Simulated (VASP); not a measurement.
Here is the system:

```yaml
crystal:
  lattice:
    - [1.57321, -2.72488, 0.00000]
    - [1.57321, 2.72488, 0.00000]
    - [0.00000, 0.00000, 12.56614]
  atoms:
    - { symbol: W, position: [0.33333, 0.66667, 0.25000] }
    - { symbol: W, position: [0.66667, 0.33333, 0.75000] }
    - { symbol: S, position: [0.33333, 0.66667, 0.87485] }
    - { symbol: S, position: [0.66667, 0.33333, 0.37485] }
    - { symbol: S, position: [0.66667, 0.33333, 0.12515] }
    - { symbol: S, position: [0.33333, 0.66667, 0.62515] }
```

The numbers are results of PBEsol GGA, VASP's PBE PAW potentials (set 64) (plane waves; VASP), not measurements. Run with 480 eV cut-off, 12×12×4 Γ-centred mesh, Gaussian smearing of 0.050 eV, potentials W_sv S.

Without a dispersion term in the relaxation, distances and binding between the weakly bound layers, chains or molecules are unreliable, and so is what depends on them. Unless said otherwise, spin-orbit coupling is left out, though it shifts the bands of the heavy elements here.

Each row applies one change to this cell, which was relaxed at other settings and keeps the small stress of the first row; at a fixed cut-off the stress holds a Pulay part, so it need not integrate to ΔE exactly. The ions were held fixed in the first row, where a small force remains; the step in σxx, σyy and σzz from that row to the smallest shear comes mostly from relaxing this force, not from the shear. Stress is in GPa, positive when the cell is compressed; gaps are those on the k-mesh, and 0.00 means metallic.

```
change                                            ΔE (meV/atom)    σxx    σyy   σzz  largest shear component, with its sign (GPa)  largest force (eV/Å)  gap (eV)
------------------------------------------------  -------------  -----  -----  ----  --------------------------------------------  --------------------  --------
none                                                        0.0  -0.01  -0.01  0.02                                          0.00                 0.015      1.06
shear strain γ_xy = +0.5 % with the ions relaxed            0.1   0.04   0.05  0.16                                         -0.49                 0.000      1.06
shear strain γ_xy = -0.5 % with the ions relaxed            0.1   0.04   0.05  0.16                                          0.49                 0.000      1.06
shear strain γ_xy = +1.0 % with the ions relaxed            0.5   0.05   0.07  0.16                                         -0.97                 0.001      1.06
shear strain γ_xy = -1.0 % with the ions relaxed            0.5   0.05   0.07  0.16                                          0.97                 0.001      1.06
shear strain γ_xy = +1.5 % with the ions relaxed            1.2   0.06   0.10  0.15                                         -1.46                 0.001      1.05
shear strain γ_xy = -1.5 % with the ions relaxed            1.2   0.06   0.10  0.15                                          1.46                 0.001      1.05
shear strain γ_xy = +2.0 % with the ions relaxed            2.2   0.08   0.15  0.15                                         -1.95                 0.001      1.05
shear strain γ_xy = -2.0 % with the ions relaxed            2.2   0.08   0.15  0.15                                          1.95                 0.001      1.05
shear strain γ_xy = +2.5 % with the ions relaxed            3.4   0.10   0.20  0.15                                         -2.43                 0.002      1.05
shear strain γ_xy = -2.5 % with the ions relaxed            3.4   0.10   0.20  0.15                                          2.43                 0.002      1.05
shear strain γ_xy = +3.0 % with the ions relaxed            4.9   0.12   0.27  0.15                                         -2.92                 0.003      1.05
shear strain γ_xy = -3.0 % with the ions relaxed            4.9   0.12   0.27  0.15                                          2.92                 0.003      1.05
```

Failed runs are left out, and for metals the shear rows, which the mesh's noise covers.

The compound is WS2 in the 2H layered structure.
